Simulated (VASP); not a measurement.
# GdBi (zincblende type) (F-43m) in VASP: notebook

GdBi (zincblende type) is run at these levels: LDA; tasks: single point.

Everything below comes from runs of VASP 6.6.1. Logs are shortened: lines on timing, memory, paths and dates and some standing lists are left out, and cuts for length are marked.

## Step 1: The cell of the first run

The structure is cubic, space group F-43m (No. 216). Conventional cell: a = 6.573 Å, b = 6.573 Å, c = 6.573 Å, α = 90.00°, β = 90.00°, γ = 90.00°. Gd (site symmetry -43m) has 4 Bi at 2.85 Å within 3.8 Å. Bi (site symmetry -43m) has 4 Gd at 2.85 Å within 3.8 Å.

## Step 2: Single point, LDA, collinear spin, ferromagnetic start (35.50 Å³/atom)

Contents of INCAR:

```
SYSTEM = GdBi
PREC = Accurate
ENCUT = 520
EDIFF = 1E-6
ISMEAR = -1
SIGMA = 0.05
LREAL = .False.
LASPH = .True.
NELM = 150
ALGO = Normal
ISIF = 2
LWAVE = .False.
LCHARG = .False.
ISPIN = 2
MAGMOM = 7 0
LORBIT = 11
LMAXMIX = 6
GGA = CA
NBANDS = 28
```

Contents of KPOINTS:

```
regular mesh
0
Gamma
  11 11 11
  0 0 0
```

Contents of POSCAR:

```
GdBi
1.0
    0.0000000000      3.2865633622      3.2865633622
    3.2865633622      0.0000000000      3.2865633622
    3.2865633622      3.2865633622      0.0000000000
Gd Bi
1 1
Direct
    0.0000000000      0.0000000000      0.0000000000
    0.2500000000      0.2500000000      0.2500000000
```

Potentials or basis: VASP PAW PBE potentials, release 64 (Gd, Bi_d).

Run with:

```
$ cat potpaw_PBE.64/Gd/POTCAR potpaw_PBE.64/Bi_d/POTCAR > POTCAR
$ mpirun -np 1 vasp_std > vasp.out
```

OUTCAR:

```text
SYSTEM = GdBi
   PREC = Accurate
   ENCUT = 520
   EDIFF = 1E-6
   ISMEAR = -1
   LREAL = .False.
   LASPH = .True.
   NELM = 150
   ISIF = 2
   ISPIN = 2
   LORBIT = 11
   GGA = CA

 ion  position               nearest neighbor table
   1  0.000  0.000  0.000-   2 2.85   2 2.85   2 2.85   2 2.85
   2  0.250  0.250  0.250-   1 2.85   1 2.85   1 2.85   1 2.85

  LATTYP: Found a face centered cubic cell.
 ALAT       =     6.5731267244

  Lattice vectors:

 A1 = (   0.0000000000,   3.2865633622,   3.2865633622)
 A2 = (   3.2865633622,   0.0000000000,   3.2865633622)
 A3 = (   3.2865633622,   3.2865633622,   0.0000000000)

Analysis of symmetry for initial positions (statically):
=====================================================================
 Subroutine PRICEL returns:
 Original cell was already a primitive cell.

 Routine SETGRP: Setting up the symmetry group for a
 face centered cubic supercell.

 Subroutine GETGRP returns: Found 24 space group operations
 (whereof 24 operations were pure point group operations)
 out of a pool of 48 trial point group operations.

The static configuration has the point symmetry T_d .

Analysis of symmetry for dynamics (positions and initial velocities):
=====================================================================
 Subroutine PRICEL returns:
 Original cell was already a primitive cell.

 Routine SETGRP: Setting up the symmetry group for a
 face centered cubic supercell.

 Subroutine GETGRP returns: Found 24 space group operations
 (whereof 24 operations were pure point group operations)
 out of a pool of 48 trial point group operations.

The dynamic configuration has the point symmetry T_d .

Analysis of structural, dynamic, and magnetic symmetry:
=====================================================================
 Subroutine PRICEL returns:
 Original cell was already a primitive cell.

 Routine SETGRP: Setting up the symmetry group for a
 face centered cubic supercell.

 Subroutine GETGRP returns: Found 24 space group operations
 (whereof 24 operations were pure point group operations)
 out of a pool of 48 trial point group operations.

The overall configuration has the point symmetry T_d .

 Subroutine INISYM returns: Found 24 space group operations
 (whereof 24 operations are pure point group operations),
 and found     1 'primitive' translations

----------------------------------------------------------------------------------------

                                     Primitive cell

  volume of cell :      70.9996

  direct lattice vectors                    reciprocal lattice vectors
     0.000000000  3.286563362  3.286563362    -0.152134599  0.152134599  0.152134599
     3.286563362  0.000000000  3.286563362     0.152134599 -0.152134599  0.152134599
     3.286563362  3.286563362  0.000000000     0.152134599  0.152134599 -0.152134599

  length of vectors
     4.647902480  4.647902480  4.647902480     0.263504855  0.263504855  0.263504855

  position of ions in fractional coordinates (direct lattice)
     0.000000000  0.000000000  0.000000000
     0.250000000  0.250000000  0.250000000

  ion indices of the primitive-cell ions
   primitive index   ion index
                 1           1
                 2           2

----------------------------------------------------------------------------------------

 KPOINTS: regular mesh

Automatic generation of k-mesh.
 Grid dimensions read from file:
 generate k-points for:   11   11   11

 Generating k-lattice:

  Cartesian coordinates                     Fractional coordinates (reciprocal lattice)
    -0.013830418  0.013830418  0.013830418     0.090909091  0.000000000  0.000000000
     0.013830418 -0.013830418  0.013830418     0.000000000  0.090909091  0.000000000
     0.013830418  0.013830418 -0.013830418     0.000000000  0.000000000  0.090909091

  Length of vectors
     0.023954987  0.023954987  0.023954987

  Shift w.r.t. Gamma in fractional coordinates (k-lattice)
     0.000000000  0.000000000  0.000000000

 Subroutine IBZKPT returns following result:
 ===========================================

 Found     56 irreducible k-points:

 Following reciprocal coordinates:
            Coordinates               Weight
  0.000000  0.000000  0.000000      1.000000
  0.090909  0.000000  0.000000      8.000000
  0.181818  0.000000  0.000000      8.000000
  0.272727  0.000000  0.000000      8.000000
  0.363636  0.000000  0.000000      8.000000
  0.454545  0.000000  0.000000      8.000000
[... 16 lines left out ...]
 -0.272727  0.181818  0.000000     24.000000
 -0.181818  0.181818  0.000000     12.000000
 [... further k-points ...]
   k-points           NKPTS =     56   k-points in BZ     NKDIM =     56   number of bands    NBANDS=     28
   number of dos      NEDOS =    301   number of ions     NIONS =      2
   total plane-waves  NPLWV =  46656
   dimension x,y,z NGX =    36 NGY =   36 NGZ =   36
   dimension x,y,z NGXF=    72 NGYF=   72 NGZF=   72
   ions per type =               1   1
   NGX,Y,Z   is equivalent  to a cutoff of  12.88, 12.88, 12.88 a.u.
   NGXF,Y,Z  is equivalent  to a cutoff of  25.75, 25.75, 25.75 a.u.
 SYSTEM =  GdBi
   PREC   = accura    normal or accurate (medium, high low for compatibility)
   ISTART =      0    job   : 0-new  1-cont  2-samecut
   ICHARG =      2    charge: 1-file 2-atom 10-const
   ISPIN  =      2    spin polarized calculation?
   LNONCOLLINEAR =      F non collinear calculations
   LSORBIT =      F    spin-orbit coupling
   LASPH  =      T    aspherical Exc in radial PAW
   ENCUT  =  520.0 eV  38.22 Ry    6.18 a.u.   8.64  8.64  8.64*2*pi/ulx,y,z
   NELM   =    150;   NELMIN=  2; NELMDL= -5     # of ELM steps
   EDIFF  = 0.1E-05   stopping-criterion for ELM
   LREAL  =      F    real-space projection
   EDIFFG = 0.1E-04   stopping-criterion for IOM
   NSW    =      0    number of steps for IOM
   IBRION =     -1    ionic relax: 0-MD 1-quasi-New 2-CG
   NFREE  =      0    steps in history (QN), initial steepest desc. (CG)
   ISIF   =      2    stress and relaxation
   ISYM   =      2    0-nonsym 1-usesym 2-fastsym
   POTIM  = 0.5000    time-step for ionic-motion
   TEBEG  =    0.0;   TEEND  =   0.0 temperature during run
   PSTRESS=    0.0 pullay stress
   NELECT =      33.0000    total number of electrons
   NUPDOWN=      -1.0000    fix difference up-down
   EMIN   =  10.00;   EMAX   =-10.00  energy-range for DOS
   EFERMI =   0.00;   METHOD = LEGACY
   ISMEAR =    -1;   SIGMA  =   0.05  broadening in eV -4-tet -1-fermi 0-gaus
   EFERMI_NEDOS =   21; number of points for ismear=-14 and -15
   IALGO  =     38    algorithm
   IMIX   =      4    mixing-type and parameters
     AMIX     =   0.40;   BMIX     =  1.00
     AMIX_MAG =   1.60;   BMIX_MAG =  1.00
  volume/ion in A,a.u.               =      35.50       239.56
  Fermi-wavevector in a.u.,A,eV,Ry     =   1.268121  2.396402 21.879960  1.608132
  Thomas-Fermi vector in A             =   2.401233
   LORBIT       =     11    0 simple, 1 ext, 2 COOP (PROOUT), +10 PAW based schemes
   GGA     = CA    functional components
   LHFCALC =     F    Hartree Fock is set to
   AEXX    =    0.0000 exact exchange contribution
   IVDW    =     0    specifies the selected vdW correction
   LEPSILON=     F    determine dielectric tensor
   LRPA    =     F    only Hartree local field effects (RPA)
 spin polarized calculation
  energy-cutoff  :      520.00
  volume of cell :       71.00
 maximum number of plane-waves:      1930
   NGX = 17   NGY = 17   NGZ = 17

 number of electron      32.9999988 magnetization       6.9999478

 Free energy of the ion-electron system (eV)
  ---------------------------------------------------
  ext. energy  EPLUGINS =         0.00000000
  ---------------------------------------------------
  free energy    TOTEN  =       -16.58951102 eV

  energy without entropy =      -16.58945934  energy(sigma->0) =      -16.58948518

 E-fermi :   3.4941     XC(G=0):  -9.5404

 val. band max:        3.1043216795   @ k =   0.4545   0.4545   0.0000
 cond. band min:       3.8353813418   @ k =   0.0000   0.0000   0.0000
 fundamental gap:      0.7310596623
 Fermi energy:         3.4941362388

 spin component 1

 k-point     1 :       0.0000    0.0000    0.0000
  band No.  band energies     occupation
      1     -41.0478      1.00000
      2     -19.0428      1.00000
      3     -19.0428      1.00000
      4     -19.0428      1.00000
      5     -17.9442      1.00000
      6     -17.9442      1.00000
[... 20 lines left out ...]
     27      11.8908      0.00000
     28      11.8908      0.00000
[... 683 lines left out ...]
 k-point    24 :      -0.1818    0.1818    0.0000
  band No.  band energies     occupation
      1     -41.0463      1.00000
      2     -19.0124      1.00000
      3     -18.9903      1.00000
      4     -18.9273      1.00000
      5     -17.9479      1.00000
      6     -17.9443      1.00000
[... 20 lines left out ...]
     27      10.0495      0.00000
     28      12.0907      0.00000

 [... further k-points ...]

 spin component 2

 k-point     1 :       0.0000    0.0000    0.0000
  band No.  band energies     occupation
      1     -38.2203      1.00000
      2     -18.2549      1.00000
      3     -18.2549      1.00000
      4     -18.2549      1.00000
      5     -17.9476      1.00000
      6     -17.9476      1.00000
[... 20 lines left out ...]
     27      12.5184      0.00000
     28      12.5252      0.00000
[... 683 lines left out ...]
 k-point    24 :      -0.1818    0.1818    0.0000
  band No.  band energies     occupation
      1     -38.2181      1.00000
      2     -18.2240      1.00000
      3     -18.2012      1.00000
      4     -18.1237      1.00000
      5     -17.9500      1.00000
      6     -17.9470      1.00000
[... 20 lines left out ...]
     27      10.7227      0.00000
     28      12.3978      0.00000

 [... further k-points ...]

------------------------ aborting loop because EDIFF is reached ----------------------------------------

  FORCE on cell =-STRESS in cart. coord.  units (eV):
  Direction    XX          YY          ZZ          XY          YZ          ZX
  --------------------------------------------------------------------------------------
  -------------------------------------------------------------------------------------
  Total        4.1320293      4.1320293      4.1320293      0.0000000      0.0000000     -0.0000000
  in kB       93.2433682     93.2433682     93.2433682      0.0000000      0.0000000     -0.0000000
  external PRESSURE =      93.2433682 kB  Pullay stress =       0.0000000 kB

 VOLUME and BASIS-vectors are now :
 -----------------------------------------------------------------------------
  energy-cutoff  :      520.00
  volume of cell :       71.00
      direct lattice vectors                 reciprocal lattice vectors
     0.000000000  3.286563362  3.286563362    -0.152134599  0.152134599  0.152134599
     3.286563362  0.000000000  3.286563362     0.152134599 -0.152134599  0.152134599
     3.286563362  3.286563362  0.000000000     0.152134599  0.152134599 -0.152134599

 POSITION                                       TOTAL-FORCE (eV/Angst)
 -----------------------------------------------------------------------------------
      0.00000      0.00000      0.00000        -0.000000     -0.000000     -0.000000
      1.64328      1.64328      1.64328         0.000000      0.000000      0.000000
 -----------------------------------------------------------------------------------
    total drift:                               -0.000000     -0.000000      0.000000

  FREE ENERGIE OF THE ION-ELECTRON SYSTEM (eV)
  ---------------------------------------------------
  free  energy   TOTEN  =       -16.5895110200 eV

  energy  without entropy=      -16.5894593357  energy(sigma->0) =      -16.58948518

 total charge

# of ion       s       p       d       f       tot
--------------------------------------------------
    1        2.047   5.574   0.613   7.051  15.284
    2        1.442   1.925   9.881   0.000  13.247
--------------------------------------------------
tot          3.489   7.498  10.493   7.051  28.531

 magnetization (x)

# of ion       s       p       d       f       tot
--------------------------------------------------
    1        0.003  -0.057   0.083   6.745   6.773
    2       -0.006  -0.008   0.003   0.000  -0.012
--------------------------------------------------
tot         -0.003  -0.066   0.085   6.745   6.761
```

It took 3.6 min on 1 thread of Intel Xeon 6975P-C (Granite Rapids), shared host; peak memory 0.31 GiB.

Results:

* Free energy: -16.5895 eV
* Pressure: 9.3 GPa
* Band gap on the k mesh: 0.73 eV (least direct gap 0.91 eV)
* Net moment: 7.00 μB per cell
* Site moments: Gd +6.77; Bi -0.01 μB
* Valence electrons inside the program's atomic spheres: Gd 15.28; Bi 13.25

Levels at points of the mesh, in eV from the valence-band top:
Spin up:
| k point | band 16 | band 17 | band 18 | band 19 | band 20 | band 21 | band 22 | band 23 | band 24 | band 25 |
| --- | --- | --- | --- | --- | --- | --- | --- | --- | --- | --- |
| (0.00, 0.00, 0.00) | -3.78 | -3.78 | -1.12 | -1.12 | -1.12 | 2.33 | 2.55 | 2.55 | 6.97 | 6.97 |
Spin down:
| k point | band 9 | band 10 | band 11 | band 12 | band 13 | band 14 | band 15 | band 16 | band 17 | band 18 |
| --- | --- | --- | --- | --- | --- | --- | --- | --- | --- | --- |
| (0.00, 0.00, 0.00) | -19.44 | -10.24 | -0.94 | -0.94 | -0.94 | 0.73 | 1.02 | 1.02 | 1.02 | 1.04 |

Caveat: the cell stands under pressure; the PAW data sets were made with another functional, which shifts forces and pressure a little; spin-orbit coupling is left out, which moves the levels of the heavy elements; an odd mesh through Γ misses points on the zone boundary, where band edges can lie; semilocal functionals describe open f shells poorly, which spoils levels, moments and volumes.

## Step 3: Single point, LDA, collinear spin, ferromagnetic start (38.88 Å³/atom)

This run uses another cell than the first one, of 38.88 Å³/atom.

Contents of INCAR:

```
PREC = Accurate
ENCUT = 520
EDIFF = 1E-6
ISMEAR = -1
SIGMA = 0.05
LREAL = F
LASPH = T
NELM = 150
ALGO = Normal
ISIF = 2
LWAVE = F
LCHARG = F
ISPIN = 2
MAGMOM = 7 0
LORBIT = 11
LMAXMIX = 6
GGA = CA
NBANDS = 28
```

Contents of KPOINTS:

```
Automatic mesh
0
Gamma
  11 11 11
```

Contents of POSCAR:

```
GdBi
1.0
    0.0000000000      3.3877513209      3.3877513209
    3.3877513209      0.0000000000      3.3877513209
    3.3877513209      3.3877513209      0.0000000000
Gd Bi
1 1
Direct
    0.0000000000      0.0000000000      0.0000000000
    0.2500000000      0.2500000000      0.2500000000
```

Potentials or basis: VASP PAW PBE potentials, release 64 (Gd, Bi_d).

Run with:

```
$ cat potpaw_PBE.64/Gd/POTCAR potpaw_PBE.64/Bi_d/POTCAR > POTCAR
$ mpirun -np 1 vasp_std > vasp.out
```

Run time: 4.6 min. Hardware: 1 thread of Intel Xeon 6975P-C (Granite Rapids), shared host; peak memory 0.32 GiB.

Results (log left out):

```
Free energy                                           : -16.8608 eV
Pressure                                              : 3.7 GPa
Band gap on the k mesh                                : 0.70 eV (least direct gap 0.87 eV)
Net moment                                            : 7.00 μB per cell
Site moments                                          : Gd +6.77; Bi -0.01 μB
Valence electrons inside the program's atomic spheres : Gd 15.22; Bi 13.17
```

Levels at points of the mesh, in eV from the valence-band top:
Spin up:
| k point | band 18 | band 19 | band 20 | band 21 | band 22 | band 23 |
| --- | --- | --- | --- | --- | --- | --- |
| (0.00, 0.00, 0.00) | -0.93 | -0.93 | -0.93 | 2.10 | 2.52 | 2.52 |
Spin down:
```tsv
k point	band 10	band 11	band 12	band 13	band 14	band 15	band 16	band 17
(0.00, 0.00, 0.00)	-9.93	-0.75	-0.75	-0.75	0.70	0.91	0.91	0.91
```

Caveat: the cell stands under pressure; the PAW data sets were made with another functional, which shifts forces and pressure a little; spin-orbit coupling is left out, which moves the levels of the heavy elements; an odd mesh through Γ misses points on the zone boundary, where band edges can lie; semilocal functionals describe open f shells poorly, which spoils levels, moments and volumes.

## Step 4: Single point, LDA, collinear spin, ferromagnetic start (38.88 Å³/atom)

This run uses another cell than the first one, of 38.88 Å³/atom.

Contents of INCAR:

```
SYSTEM = GdBi
ALGO     = Normal         ! electronic algorithm
EDIFF    = 1E-6           ! SCF threshold, eV
ENCUT    = 520            ! plane-wave cutoff, eV
GGA      = CA             ! functional
ISIF     = 2              ! what is computed and relaxed
ISMEAR   = -1             ! smearing method
ISPIN    = 2              ! spin polarisation
LASPH    = .TRUE.         ! aspherical terms in the spheres
LCHARG   = .TRUE.         ! write CHGCAR
LELF     = .TRUE.         ! ELF
LMAXMIX  = 6              ! l up to which the mixer works
LORBIT   = 11             ! projections on sites
LREAL    = .FALSE.        ! projectors in reciprocal space
LVHAR    = .TRUE.       
LWAVE    = .FALSE.        ! write WAVECAR
MAGMOM   = 7 0            ! initial moments
NBANDS   = 28             ! bands
NELM     = 150            ! most SCF steps
PREC     = Accurate       ! precision mode
SIGMA    = 0.05           ! smearing width, eV
```

Contents of KPOINTS:

```
k-points
0
G
  11 11 11
  0 0 0
```

POSCAR is that of step 3.

Run with:

```
$ cat potpaw_PBE.64/Gd/POTCAR potpaw_PBE.64/Bi_d/POTCAR > POTCAR
$ mpirun -np 1 vasp_std > vasp.out
```

It took 3.9 min on 1 thread of Intel Xeon 6975P-C (Granite Rapids), shared host; peak memory 0.33 GiB.

The run converged. Its results:

* Free energy: -16.8608 eV
* Pressure: 3.7 GPa
* Band gap on the k mesh: 0.70 eV (least direct gap 0.87 eV)
* Net moment: 7.00 μB per cell
* Site moments: Gd +6.77; Bi -0.01 μB
* Valence electrons inside the program's atomic spheres: Gd 15.22; Bi 13.17

Levels at points of the mesh, in eV from the valence-band top:
Spin up:
| k point | band 18 | band 19 | band 20 | band 21 | band 22 | band 23 |
| --- | --- | --- | --- | --- | --- | --- |
| (0.00, 0.00, 0.00) | -0.93 | -0.93 | -0.93 | 2.10 | 2.52 | 2.52 |
Spin down:
```tsv
k point	band 11	band 12	band 13	band 14	band 15	band 16
(0.00, 0.00, 0.00)	-0.75	-0.75	-0.75	0.70	0.91	0.91
```

Caveat: the cell stands under pressure; the PAW data sets were made with another functional, which shifts forces and pressure a little; spin-orbit coupling is left out, which moves the levels of the heavy elements; an odd mesh through Γ misses points on the zone boundary, where band edges can lie; semilocal functionals describe open f shells poorly, which spoils levels, moments and volumes.
